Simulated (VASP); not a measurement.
VASP runs on Nb6PtAu (space group Pm-3) share one base input (PBEsol GGA, plane waves, VASP's PBE PAW potentials (set 64)) and change the settings named in each case.

### KPOINTS
```
Automatic mesh
0
Gamma
5 5 5
0 0 0
```

### INCAR
```
ALGO  =  Normal
EDIFF  =  1E-6
ENCUT  =  300
GGA  =  PS
ISIF  =  2
ISMEAR  =  -1
LASPH  =  .TRUE.
LCHARG  =  .FALSE.
LMAXMIX  =  6
LREAL  =  .FALSE.
LWAVE  =  .FALSE.
NELM  =  100
PREC  =  Accurate
SIGMA  =  0.05
SYSTEM  =  Nb6PtAu
```

**POSCAR**
```
Nb6PtAu
5.1461770
  1.0000000000   0.0000000000   0.0000000000
  0.0000000000   1.0000000000   0.0000000000
  0.0000000000   0.0000000000   1.0000000000
Nb Pt Au
6 1 1
direct
  0.0000000000   0.5000000000   0.7539400000
  0.0000000000   0.5000000000   0.2460600000
  0.7539400000   0.0000000000   0.5000000000
  0.2460600000   0.0000000000   0.5000000000
  0.5000000000   0.7539400000   0.0000000000
  0.5000000000   0.2460600000   0.0000000000
  0.0000000000   0.0000000000   0.0000000000
  0.5000000000   0.5000000000   0.5000000000
```

POTCAR, in this order: Nb_sv Pt Au (PBE.64 set). Program: vasp_std.

```tsv
change	E(σ→0) (eV/atom)	pressure (GPa)	largest force (eV/Å)	−TS (eV)
base run	-9.8368	0.00	0.023	-0.0971
GGA removed, POTCAR Nb_sv Pt Au (LDA.64 set)	-10.1932	-3.86	0.037	-0.0971
GGA_COMPAT = .FALSE., LNONCOLLINEAR = .TRUE., LSORBIT = .TRUE., MAGMOM = 0.0 0.0 0.0 0.0 0.0 0.0 0.0 0.0 0.0 0.0 0.0 0.0 0.0 0.0 0.0 0.0 0.0 0.0 0.0 0.0 0.0 0.0 0.0 0.0, program vasp_ncl	-9.9990	-0.21	0.018	-0.0928
KPOINTS 3×3×3 Γ-centred mesh	-9.8443	0.18	0.046	-0.1244
```
 Energies of different potentials or functionals have different zeros.  Unless said otherwise, spin-orbit coupling is left out, though it shifts the bands of the heavy elements here. At 300 eV the pressure can carry a Pulay error.

Left out are runs that ran out of time, are held back, or changed the cell or the kind of run, fixed moments of cells without a moment, rows past the twelfth, gaps on odd meshes, pressures of charged cells and columns that move by less than the noise.

The structure comes from a computed database's Nb6PtAu entry (Pm-3); how it stands against other phases isn't given here. The cell was not relaxed at this level, its lattice was scaled by up to 2.5 %.
